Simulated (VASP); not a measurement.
Output of a VASP run:

### OSZICAR
```
...
DAV:   1    -0.139285920839E+03    0.10357E-05   -0.11979E-02  1076   0.321E-01    0.253E-02
DAV:   2    -0.139286334942E+03   -0.41410E-03   -0.78200E-04  1984   0.211E-01    0.178E-01
DAV:   3    -0.139285936617E+03    0.39833E-03   -0.58598E-04  1888   0.194E-01    0.199E-02
DAV:   4    -0.139285939801E+03   -0.31845E-05   -0.34454E-05   968   0.354E-02
   7 F= -.13928594E+03 E0= -.13928035E+03  d E =-.240442E-01
       N       E                     dE             d eps       ncg     rms          rms(c)
DAV:   1    -0.139285558743E+03    0.37787E-03   -0.30167E+00  1068   0.513E+00    0.294E-01
DAV:   2    -0.139297133842E+03   -0.11575E-01   -0.60872E-02  1624   0.134E+00    0.792E-01
DAV:   3    -0.139291684951E+03    0.54489E-02   -0.22274E-02  1688   0.125E+00    0.417E-01
DAV:   4    -0.139290324413E+03    0.13605E-02   -0.29798E-03  1774   0.410E-01    0.231E-01
DAV:   5    -0.139290248133E+03    0.76280E-04   -0.86506E-04  1783   0.189E-01    0.221E-01
DAV:   6    -0.139290200898E+03    0.47235E-04   -0.13179E-03  1712   0.216E-01    0.136E-01
DAV:   7    -0.139290021727E+03    0.17917E-03   -0.10568E-03  1728   0.241E-01    0.549E-02
DAV:   8    -0.139290000913E+03    0.20814E-04   -0.25920E-04  1927   0.103E-01    0.353E-02
DAV:   9    -0.139289990418E+03    0.10495E-04   -0.55571E-05  1195   0.564E-02    0.262E-02
DAV:  10    -0.139289987180E+03    0.32383E-05   -0.16602E-05   649   0.305E-02
   8 F= -.13928999E+03 E0= -.13928401E+03  d E =-.404738E-02
       N       E                     dE             d eps       ncg     rms          rms(c)
DAV:   1    -0.139289999987E+03   -0.95688E-05   -0.38631E-02  1084   0.581E-01    0.335E-02
DAV:   2    -0.139290087726E+03   -0.87739E-04   -0.67732E-04  1519   0.123E-01    0.612E-02
DAV:   3    -0.139290078562E+03    0.91636E-05   -0.15071E-04  1448   0.108E-01    0.514E-02
DAV:   4    -0.139290054875E+03    0.23687E-04   -0.30801E-05   819   0.511E-02    0.267E-02
DAV:   5    -0.139290055025E+03   -0.15048E-06   -0.10484E-05   600   0.264E-02
   9 F= -.13929006E+03 E0= -.13928412E+03  d E =-.411522E-02
       N       E                     dE             d eps       ncg     rms          rms(c)
DAV:   1    -0.139290217108E+03   -0.16223E-03   -0.23509E-01  1068   0.138E+00    0.714E-02
DAV:   2    -0.139290717699E+03   -0.50059E-03   -0.40718E-03  1597   0.301E-01    0.148E-01
DAV:   3    -0.139290680026E+03    0.37673E-04   -0.74976E-04  1728   0.245E-01    0.973E-02
DAV:   4    -0.139290578978E+03    0.10105E-03   -0.37270E-04  1736   0.152E-01    0.932E-02
DAV:   5    -0.139290569616E+03    0.93626E-05   -0.31820E-05  1007   0.300E-02
  10 F= -.13929057E+03 E0= -.13928462E+03  d E =-.514590E-03
       N       E                     dE             d eps       ncg     rms          rms(c)
DAV:   1    -0.139290544118E+03    0.34861E-04   -0.14600E-02  1084   0.349E-01    0.593E-02
DAV:   2    -0.139290892054E+03   -0.34794E-03   -0.83119E-04  1936   0.216E-01    0.153E-01
DAV:   3    -0.139290680701E+03    0.21135E-03   -0.11767E-03  1936   0.278E-01    0.120E-01
DAV:   4    -0.139290579041E+03    0.10166E-03   -0.16120E-04  1608   0.928E-02    0.762E-02
DAV:   5    -0.139290558749E+03    0.20293E-04   -0.38116E-05   980   0.407E-02    0.504E-02
DAV:   6    -0.139290547204E+03    0.11545E-04   -0.61986E-05  1160   0.650E-02    0.277E-02
DAV:   7    -0.139290539095E+03    0.81085E-05   -0.18186E-05   742   0.370E-02
  11 F= -.13929054E+03 E0= -.13928459E+03  d E =-.484070E-03
```

### OUTCAR
```
------------------------ aborting loop because EDIFF is reached ----------------------------------------
  FORCE on cell =-STRESS in cart. coord.  units (eV):
  Direction    XX          YY          ZZ          XY          YZ          ZX
  --------------------------------------------------------------------------------------
  Total      -15.9842477    -15.9842477     -0.6113403      0.0000000     -0.0000000      0.0000000
  in kB      -42.8714685    -42.8714685     -1.6396803      0.0000000     -0.0000000      0.0000000
  external PRESSURE =     -29.1275391 kB  Pullay stress =       0.0000000 kB
  volume of cell :      597.36
      direct lattice vectors                 reciprocal lattice vectors
     5.475593929  0.000000000  0.000000000     0.182628590  0.000000000  0.000000000
     0.000000000  5.475593929  0.000000000     0.000000000  0.182628590  0.000000000
     0.000000000  0.000000000 19.923790100     0.000000000  0.000000000  0.050191254
 POSITION                                       TOTAL-FORCE (eV/Angst)
 -----------------------------------------------------------------------------------
      1.36890      1.36890      7.15899         0.000000     -0.000000     -0.020815
      4.10670      1.36890      7.14353         0.000000     -0.000000      0.019927
      1.36890      4.10670      7.14353         0.000000     -0.000000      0.019927
      4.10670      4.10670      7.14867         0.000000     -0.000000      0.027051
      5.47073      5.47073      8.99904        -0.009010     -0.009010     -0.003798
      2.74266      5.47073      8.99904         0.009010     -0.009010     -0.003798
      5.47073      2.74266      8.99904        -0.009010      0.009010     -0.003798
      2.74266      2.74266      8.99904         0.009010      0.009010     -0.003798
      1.36890      1.36890     10.88229        -0.000000     -0.000000      0.009294
      4.10670      1.36890     10.94245         0.000000     -0.000000     -0.008886
      1.36890      4.10670     10.94245         0.000000     -0.000000     -0.008886
      4.10670      4.10670     10.99019         0.000000     -0.000000     -0.000837
      0.00740      0.00740     12.87202         0.003392      0.003392     -0.003210
      2.73040      0.00740     12.87202        -0.003392      0.003392     -0.003210
      0.00740      2.73040     12.87202         0.003392     -0.003392     -0.003210
      2.73040      2.73040     12.87202        -0.003392     -0.003392     -0.003210
      1.36890      1.36890     13.70229         0.000000     -0.000000     -0.008741
 -----------------------------------------------------------------------------------
    total drift:                                0.000000      0.000000      0.002385
  FREE ENERGIE OF THE ION-ELECTRON SYSTEM (eV)
  ---------------------------------------------------
  free  energy   TOTEN  =      -139.2905390950 eV

  energy  without entropy=     -139.2726988881  energy(sigma->0) =     -139.28459236

 reached required accuracy - stopping structural energy minimisation
```
(Selected blocks of OUTCAR.)

### POSCAR
```
Ir16N
1
    5.4755939291     0.0000000000     0.0000000000
    0.0000000000     5.4755939291     0.0000000000
    0.0000000000     0.0000000000    19.9237900997
Ir N
16 1
Direct
  0.2500000000   0.2500000000   0.3542510000
  0.7500000000   0.2500000000   0.3542510000
  0.2500000000   0.7500000000   0.3542510000
  0.7500000000   0.7500000000   0.3542510000
  0.0000000000   0.0000000000   0.4514170000
  0.5000000000   0.0000000000   0.4514170000
  0.0000000000   0.5000000000   0.4514170000
  0.5000000000   0.5000000000   0.4514170000
  0.2500000000   0.2500000000   0.5485830000
  0.7500000000   0.2500000000   0.5485830000
  0.2500000000   0.7500000000   0.5485830000
  0.7500000000   0.7500000000   0.5485830000
  0.0000000000   0.0000000000   0.6457490000
  0.5000000000   0.0000000000   0.6457490000
  0.0000000000   0.5000000000   0.6457490000
  0.5000000000   0.5000000000   0.6457490000
  0.2500000000   0.2500000000   0.7101210000
```

**Question.** Reconstruct the remaining input files.

**Answer.** This is not unique; one that fits is the input of the run itself, PBE GGA, plane waves, VASP's PBE PAW potentials (set 64).

**INCAR**
```
ALGO = Normal
DIPOL = 0.5 0.5 0.5
EDIFF = 1E-5
EDIFFG = -0.03
ENCUT = 400
GGA = PE
IBRION = 2
IDIPOL = 3
ISIF = 2
ISMEAR = 1
LASPH = .TRUE.
LCHARG = .FALSE.
LDIPOL = .TRUE.
LMAXMIX = 6
LREAL = .FALSE.
LWAVE = .TRUE.
NELM = 100
NELMIN = 4
NSW = 50
PREC = Normal
SIGMA = 0.1
SYSTEM = Ir16N
```

### KPOINTS
```
Automatic mesh
0
Gamma
5 5 1
0 0 0
```

POTCAR, in this order: Ir N (PBE.64 set). Program: vasp_std.

At this cut-off the stress carries a Pulay error, which pulls relaxed volumes low.

The cell is a thin slab with vacuum, built from Ir (fcc): (100) face, N adsorbed.
